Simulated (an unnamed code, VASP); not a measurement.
# TiGe: VASP beside the unnamed code

Aim: how closely do two programs agree when they are given the same cell, functional and k mesh? The cell is generated by rule, not measured, and may not be a known phase. The cell is taken from a series of runs on this material, whose earlier steps may have relaxed, scaled, displaced or heated it; both programs get it as it stands.

Method: plane waves, with VASP 6.6.1 beside it; PBE, in the unnamed code.

The structure was built from a prototype and need not be the compound's stable phase.

### Step 1. Set-up

Symmetry: P6_3mc, No. 186, hexagonal system. Conventional cell: a = 3.999 Å, b = 3.999 Å, c = 6.530 Å, α = 90.00°, β = 90.00°, γ = 120.00°. Nearest to Ti lie 4 Ge at 2.45 Å. Nearest to Ge lie 4 Ti at 2.45 Å. Farther neighbours are not listed.

### Step 2. The unnamed code: single point, PBE

The unnamed code runs on its default PAW (the set named soft_2) files.

A single point takes one fixed geometry, so differences don't come from the geometry; what else differs is listed under the comparison.

input.yaml

```yaml
crystal:
  lattice:
    - [3.99871, 0.0, 0.0]
    - [-1.99936, 3.46298, 0.0]
    - [0.0, 0.0, 6.52989]
  atoms:
    - { symbol: Ti, position: [0.333333, 0.666667, 0.0] }
    - { symbol: Ti, position: [0.666667, 0.333333, 0.5] }
    - { symbol: Ge, position: [0.333333, 0.666667, 0.375] }
    - { symbol: Ge, position: [0.666667, 0.333333, 0.875] }
kpoints:
  mp_grid: { grid: [6, 6, 4] }
hamiltonian:
  xc: pbe
scf:
  occupations: { method: gaussian, width: 0.1 }
output:
  forces: true
  stress: true
  eigenvalues: true
```

Run with:

```
$ dft run input.yaml --threads 4 --pin off --max-ram 7168MiB --backend cpu --events-out ev --progress --plain --runs-dir out
```

Numbers of over 12 decimals in the logs are rounded to 6 here.

Log:

```text
Warning: the atoms were moved onto the symmetric positions of the space group found under crystal.symmetry.tolerance 1.0e-5 (fractional; no operation is sought that the atoms, as they stand in a round, miss by more than twice it, and no atom is moved by as much as it), and the run uses the moved positions. Before a round's move an operation carried an atom to 4.00e-6 Å from where it should land, the largest such dist [...]
Engine: dft, x86_64-unknown-linux-gnu
Pseudopotentials: kind: paw
Pseudopotential: Ti, paw, valence charge 12, recommended cutoff 420 eV (normal), Ti.paw
Pseudopotential: Ge, paw, valence charge 14, recommended cutoff 420 eV (normal), Ge.paw
Functional definition: PBE
  parameter kappa = 0.804
  parameter beta = 0.066725
  exchange = pbe_x(kappa = kappa, mu = beta*pi^2/3)
  correlation = pbe_c(beta = beta)
Crystal: 4 atoms, lattice volume = 90.422 Å³
Basis set: ecut = 420 eV, 1761 PW (Γ), exchange–correlation on 54×54×90 points (8 copies of the dense FFT grid, shifted against one another)
Bands: 32, of which v1, the nominal top of the filled ones, is band 26 counted from 1 (25 counted from 0)
Symmetry: 12 space group operations
Space group: P63mc (ITA 186), of the structure as read, at distance tolerance 4.5e-5 Å
k-points: 21 of 144 (time reversal used)
Non-local potential: Ti, projectors of the file, l = 0: 3, l = 1: 2, l = 2: 3, l = 3: 1
Non-local potential: Ge, projectors of the file, l = 0: 2, l = 1: 2, l = 2: 3, l = 3: 1
PAW form: soft (Blöchl's): semilocal exchange-correlation on the pseudo side does not see the compensation charge
PAW one-centre angular grid: Ti, 590 points (default); XC on 64 Gauss nodes
PAW one-centre angular grid: Ge, 590 points (default); XC on 64 Gauss nodes
Initial density: superposition of atomic densities (neutral atoms: chi_scale 0, normalization atom), corrected by the library's trained network
Initial wavefunctions: pseudopotential atomic-orbital guess
Functional: x = pbe(κ = 0.804, μ = 0.219515), c = pbe(β = 0.066725)
SCF iter   1: F=—  HF=-13587.681073 eV  |F-HF|=—  |Δ(HF+E_count)|=         —  Δρ=5.48e-3  dr2=3.28e-2  ethr=1.77e-3  ⟨swp⟩=5.5  Hψ=2809  notcnv=0
preconditioner: auto → Resta (q_TF=auto, 2.488 Å⁻¹)  ε∞=3.2  [insulator: Δε(μ)=0.345 eV  Ē_g=15.641 eV  σ=0.100 eV  W_gap=0.98  n_scr=22 (ndim 8)  ℏωp=23.4 eV  f_vac=0.010  D(μ)=0.04/eV (n_scr^D=0)  ε∞_Penn≈3.2]
SCF iter   2: F=—  HF=-13587.676303 eV  |F-HF|=—  |Δ(HF+E_count)|=   4.77e-3  Δρ=2.72e-3  dr2=7.86e-3  ethr=6.30e-5  ⟨swp⟩=1.0  Hψ=840  notcnv=0
SCF iter   3: F=—  HF=-13587.675306 eV  |F-HF|=—  |Δ(HF+E_count)|=   9.97e-4  Δρ=6.82e-4  dr2=5.58e-4  ethr=1.51e-5  ⟨swp⟩=2.0  Hψ=811  notcnv=0
automatic band count: iteration 3 solves 31 bands in place of 32: the levels show a gap, and the empty bands left out lie too high to hold charge; the band table lists the bands solved (type scf.n_extra_bands for more)
SCF iter   4: F=—  HF=-13587.675251 eV  |F-HF|=—  |Δ(HF+E_count)|=   5.50e-5  Δρ=1.91e-4  dr2=4.27e-5  ethr=1.07e-6  ⟨swp⟩=2.0  Hψ=1021  notcnv=0
SCF iter   5: F=—  HF=-13587.675206 eV  |F-HF|=—  |Δ(HF+E_count)|=   4.45e-5  Δρ=8.30e-5  dr2=6.74e-6  ethr=8.22e-8  ⟨swp⟩=2.0  Hψ=1021  notcnv=0
SCF iter   6: F=—  HF=-13587.675210 eV  |F-HF|=—  |Δ(HF+E_count)|=   4.26e-6  Δρ=2.86e-5  dr2=7.82e-7  ethr=1.30e-8  ⟨swp⟩=2.0  Hψ=1021  notcnv=0
SCF iter   7: F=-13587.675211 eV  HF=-13587.675211 eV  |F-HF|=5.86e-8  |Δ(HF+E_count)|=   6.67e-7  Δρ=5.91e-6  dr2=2.88e-8  ethr=1.92e-10  ⟨swp⟩=6.0  Hψ=2440  notcnv=0
SCF 1 converged in 7 iterations: F = -13587.675211 eV  dr2 = 2.88e-8
  greatest PAW one-centre occupation: 0.999 electrons in one spin orbital (limit 2), on the Ti atom at site 1 (counted from 0), in its partial waves of l = 0
SCF converged after 7 iterations
Free energy (F): -13587.675211 eV
Harris-Foulkes:  -13587.675211 eV  (|F-HF|=5.86e-8)
Internal energy: -13587.674892 eV  (E = F + TS)
E sigma→0 (E₀):  -13587.675051 eV
Entropy (-TS):   -0.000319 eV (-0.080 meV/atom)
Fermi energy:    8.325534 eV
--- Per-component energies (eV) ---
  E_band       = -703.886671
  E_kinetic    = 770.259432
  E_local      = -7177.100333  (includes V_loc(G=0)·N_el)
  E_nonlocal   = 854.107254
  E_hartree    = 3093.278610
  E_xc         = -346.597478
  E_vxc        = -373.540728  (∫ρ·V_xc dr)
  E_paw        = -6132.905832  (= ΣΔE_a)
  E_vpaw       = -964.168948  (= ΣTr[D̂ρ^β])
  E_aug_tail   = 0.000944  (compensation charges beyond the density's cutoff)
  E_ewald      = -4648.717489
  E_smearing   = -0.000319  (= −TS)
  E_closure    = -0.000000  (closes the sum)
  Σ components = -13587.675211   (vs F -13587.675211, Δ=0.00e0)
--- Forces (eV/Å), atoms counted from 1 ---
  atom   1  Ti    -0.00000000     0.00000000    -0.22989703
  atom   2  Ti     0.00000000    -0.00000000    -0.22989703
  atom   3  Ge    -0.00000000    -0.00000000     0.22988120
  atom   4  Ge    -0.00000000     0.00000000     0.22988120
  max |Σ_I F_I| component: 3.17e-5 eV/Å
--- Stress (GPa, compression-positive) ---
        8.000101       0.000000      -0.000000
        0.000000       8.000101      -0.000000
       -0.000000      -0.000000       4.521471
  P = ⅓ Tr σ = 6.8406 GPa (68.406 kbar)
--- Band table (eV; the first three rows and the last of 21) ---
  k-point 0: bands = [... 22 lower, 7.2078, 7.2078, 7.4442, 7.4442, 9.0825, 9.0825, 9.6740, 9.6740, ... 1 higher]
  k-point 1: bands = [... 22 lower, 7.2171, 7.2171, 7.3822, 7.3822, 9.2051, 9.2051, 9.6358, 9.6358, ... 1 higher]
  k-point 2: bands = [... 22 lower, 7.2744, 7.2744, 7.2744, 7.2744, 9.4599, 9.4599, 9.4599, 9.4599, ... 1 higher]
  k-point 20: bands = [... 22 lower, 6.3803, 6.3803, 8.1223, 8.1223, 8.9190, 8.9190, 9.8861, 9.8861, ... 1 higher]
```

It took 0.6 s on 4 threads of AMD EPYC 9R45 (Zen 5), shared host.

The run ends at a pressure of 6.84 GPa, with forces up to 0.23 eV/Å.

### Step 3. VASP: single point, PBE

The same cell, functional, mesh and smearing now go to VASP, with its own data sets.

Lines of VASP's logs that name or quote its potential files are left out.

INCAR

```
SYSTEM = TiGe
PREC = Accurate
ENCUT = 500
EDIFF = 1E-06
NELM = 120
ISMEAR = 0
SIGMA = 0.1
LREAL = .FALSE.
ALGO = Normal
GGA = PE
NBANDS = 32
LASPH = .TRUE.
LORBIT = 11
LWAVE = .FALSE.
LCHARG = .FALSE.
ISIF = 2
GGA_COMPAT = .FALSE.
EFERMI = MIDGAP
```

POSCAR

```
TiGe
1.0
    3.9987100000      0.0000000000      0.0000000000
   -1.9993600000      3.4629800000      0.0000000000
    0.0000000000      0.0000000000      6.5298900000
Ti Ge
2 2
Direct
    0.3333343333      0.6666676667      0.0000000000
    0.6666676667      0.3333343333      0.5000000000
    0.3333343333      0.6666676667      0.3750000000
    0.6666676667      0.3333343333      0.8750000000
```

KPOINTS

```
Automatic mesh
0
Gamma
6 6 4
0 0 0
```

The projector-augmented-wave data sets are Ti_sv and Ge_d (PBE family, release 64).

Run with:

```
$ mpirun -np 1 vasp_std
```

Log:

```text
[banner, memory and clock lines left out]
running    1 mpi-ranks, on    1 nodes
 distrk:  each k-point on    1 cores,    1 groups
 distr:  one band on    1 cores,    1 groups

 POSCAR found type information on POSCAR TiGe
 POSCAR found :  2 types and       4 ions
 LDA part: xc-table for (Slater+PW92), standard interpolation
 POSCAR, INCAR and KPOINTS ok, starting setup
 FFT: planning ... GRIDC
 FFT: planning ... GRID_SOFT
 FFT: planning ... GRID
 WAVECAR not read
 entering main loop
       N       E                     dE             d eps       ncg     rms          rms(c)
DAV:   1     0.568572770584E+03    0.56857E+03   -0.26898E+04  1568   0.348E+03
DAV:   2     0.722283499137E+02   -0.49634E+03   -0.48682E+03  1344   0.813E+02
DAV:   3    -0.180645693885E+02   -0.90293E+02   -0.89339E+02  1936   0.221E+02
DAV:   4    -0.274124880385E+02   -0.93479E+01   -0.92996E+01  2008   0.658E+01
DAV:   5    -0.280095384395E+02   -0.59705E+00   -0.59696E+00  1944   0.130E+01    0.150E+01
DAV:   6    -0.237899577505E+02    0.42196E+01   -0.57075E+01  1752   0.455E+01    0.754E+00
DAV:   7    -0.230834958742E+02    0.70646E+00   -0.13415E+01  1712   0.234E+01    0.332E+00
DAV:   8    -0.230928263925E+02   -0.93305E-02   -0.14441E+00  1808   0.696E+00    0.160E+00
DAV:   9    -0.230721706998E+02    0.20656E-01   -0.23826E-01  1792   0.335E+00    0.347E-01
DAV:  10    -0.230730980738E+02   -0.92737E-03   -0.23579E-02  1992   0.880E-01    0.135E-01
DAV:  11    -0.230728240971E+02    0.27398E-03   -0.46783E-03  1760   0.500E-01    0.647E-02
DAV:  12    -0.230728079605E+02    0.16137E-04   -0.12673E-03  1800   0.212E-01    0.327E-02
DAV:  13    -0.230727810386E+02    0.26922E-04   -0.19578E-04  1680   0.870E-02    0.292E-03
DAV:  14    -0.230727824505E+02   -0.14119E-05   -0.11384E-05  1656   0.221E-02    0.183E-03
DAV:  15    -0.230727825843E+02   -0.13377E-06   -0.38360E-07   992   0.590E-03
   1 F= -.23072783E+02 E0= -.23072622E+02  d E =-.321144E-03
```

OUTCAR, selected parts (step 3):

```text
ion  position               nearest neighbor table
   1  0.333  0.667  0.000-   4 2.45   4 2.45   4 2.45   3 2.45
   2  0.667  0.333  0.500-   3 2.45   3 2.45   3 2.45   4 2.45
   3  0.333  0.667  0.375-   2 2.45   2 2.45   2 2.45   1 2.45
   4  0.667  0.333  0.875-   1 2.45   1 2.45   1 2.45   2 2.45

  LATTYP: Found a hexagonal cell.
 ALAT       =     3.9987100000
 C/A-ratio  =     1.6329991422

 Subroutine GETGRP returns: Found 12 space group operations
 (whereof  6 operations were pure point group operations)

The static configuration has the point symmetry C_3v.
 The point group associated with its full space group is C_6v.

 Found     21 irreducible k-points:

   k-points           NKPTS =     21   k-points in BZ     NKDIM =     21   number of bands    NBANDS=     32

   dimension x,y,z NGX =    30 NGY =   30 NGZ =   48
   dimension x,y,z NGXF=    60 NGYF=   60 NGZF=   96

   ENCUT  =  500.0 eV  36.75 Ry    6.06 a.u.   7.29  7.29 11.91*2*pi/ulx,y,z

   NELECT =      52.0000    total number of electrons

 k-points in reciprocal lattice and weights: Automatic mesh
   0.00000000  0.00000000  0.00000000       0.007
   0.16666667  0.00000000  0.00000000       0.042
   0.33333333  0.00000000  0.00000000       0.042
   0.50000000  0.00000000  0.00000000       0.021
   0.16666667  0.16666667  0.00000000       0.042
   0.33333333  0.16666667  0.00000000       0.083
   0.33333333  0.33333333  0.00000000       0.014
   0.00000000  0.00000000  0.25000000       0.014
   0.16666667  0.00000000  0.25000000       0.083
[...]
0.33333333  0.16666667  0.50000000       0.083
   0.33333333  0.33333333  0.50000000       0.014

 average (electrostatic) potential at core
       1 -76.3799       2 -76.3798       3 -73.1711       4 -73.1710

 E-fermi :   4.6064

 k-point     1 :       0.0000    0.0000    0.0000
  band No.  band energies     occupation
    ...
     22       3.4757      2.00000
     23       3.4899      2.00000
     24       3.4899      2.00000
     25       3.7260      2.00000
     26       3.7260      2.00000
     27       5.3622      0.00000
     28       5.3622      0.00000
     29       5.9519      0.00000
     30       5.9519      0.00000
     31       6.1841      0.00000
    ...

 k-point     2 :       0.1667    0.0000    0.0000
  band No.  band energies     occupation
    ...
     22       3.0695      2.00000
     23       3.3849      2.00000
     24       3.5899      2.00000
     25       3.6292      2.00000
     26       3.8696      2.00000
     27       5.1038      0.00000
     28       5.3319      0.00000
     29       5.8321      0.00000
     30       6.0016      0.00000
     31       6.2696      0.00000
    ...

 k-point     3 :       0.3333    0.0000    0.0000
  band No.  band energies     occupation
    ...
     22       2.4829      2.00000
     23       2.9015      2.00000
     24       3.7256      2.00000
     25       3.9088      2.00000
     26       4.2101      2.00000
     27       4.7696      0.02099
     28       5.5294      0.00000
     29       5.5492      0.00000
     30       6.0707      0.00000
     31       6.4192      0.00000
    ...

  Total        4.5088682      4.5088566      2.5610606     -0.0000065      0.0000000      0.0000000
  in kB       79.8918294     79.8916245     45.3789753     -0.0001154      0.0000000      0.0000000
  external PRESSURE =      68.3874764 kB  Pullay stress =       0.0000000 kB

  energy-cutoff  :      500.00
  volume of cell :       90.42
      direct lattice vectors                 reciprocal lattice vectors
     3.998710000  0.000000000  0.000000000     0.250080651  0.144384677  0.000000000
    -1.999360000  3.462980000  0.000000000     0.000000000  0.288768633  0.000000000
     0.000000000  0.000000000  6.529890000     0.000000000  0.000000000  0.153141937

 POSITION                                       TOTAL-FORCE (eV/Angst)
 -----------------------------------------------------------------------------------
     -0.00000      2.30866      0.00000         0.000000     -0.000000     -0.229957
      1.99936      1.15433      3.26494        -0.000000      0.000000     -0.229957
     -0.00000      2.30866      2.44871        -0.000000      0.000000      0.229957
      1.99936      1.15433      5.71365        -0.000000     -0.000000      0.229957
 -----------------------------------------------------------------------------------
    total drift:                               -0.004947     -0.008568     -0.000012

  FREE ENERGIE OF THE ION-ELECTRON SYSTEM (eV)
  ---------------------------------------------------
  free  energy   TOTEN  =       -23.0727825843 eV

  energy  without entropy=      -23.0724614399  energy(sigma->0) =      -23.07262201

 total charge
# of ion       s       p       d       tot
------------------------------------------
    1        2.207   6.097   1.947  10.251
    2        2.207   6.097   1.947  10.251
    3        1.190   1.446   9.975  12.611
    4        1.190   1.446   9.975  12.611
--------------------------------------------------
tot          6.793  15.086  23.844  45.724

[... 3 further parts left out ...]
```

The run ends at a pressure of 6.84 GPa, with forces up to 0.23 eV/Å.

### Step 4. Comparison

Known differences besides the potentials themselves: the cutoff is 420 eV in the unnamed code and 500 eV in VASP. Total energies have different zeros and are not compared.

The two programs side by side:

```csv
quantity,unnamed code,VASP,difference
pressure (GPa),6.84,6.84,0.00
gap on the k mesh (eV),0.311,0.311,+0.001
```

Forces (eV/Å; atoms numbered as in POSCAR):

```csv
atom,"unnamed code x, y, z","VASP x, y, z"
Ti1,"0.000, 0.000, -0.230","0.000, 0.000, -0.230"
Ti2,"0.000, 0.000, -0.230","0.000, 0.000, -0.230"
Ge3,"0.000, 0.000, 0.230","0.000, 0.000, 0.230"
Ge4,"0.000, 0.000, 0.230","0.000, 0.000, 0.230"
```

The forces differ by 0.0 meV/Å r.m.s., which is 0.0 % of the r.m.s. force of 0.133 eV/Å (both taken over all components). A gap on the mesh is an upper bound, since the band edges may lie between its points.

### Step 5. What came out

| Property | Result |
| --- | --- |
| difference in gap on the k mesh (single point, PBE) | 6.0e-4 eV |

**Reading.** The difference in gap on the k mesh is 6.0e-4 eV (single point, PBE), within the 0.08 eV picked in this series as the mark of a large difference. Such differences can come from data sets, numerical settings and the points named under the comparisons, not from the functional's error against experiment.

[Lines on the potential files, build, host, timing and source positions are cut from VASP's logs without a mark.]

[Logs are printed without paths, hosts, clocks, repeated set-up lines and the standing remarks that a program may print on its own settings, such as how far it seeks lower states.]

[Hosts, paths, dates, database ids (printed as entryN), source tags and the programs' standing remarks are cut or masked in the printed files.]

[VASP runs that did not converge can be left out without a line of their own.]
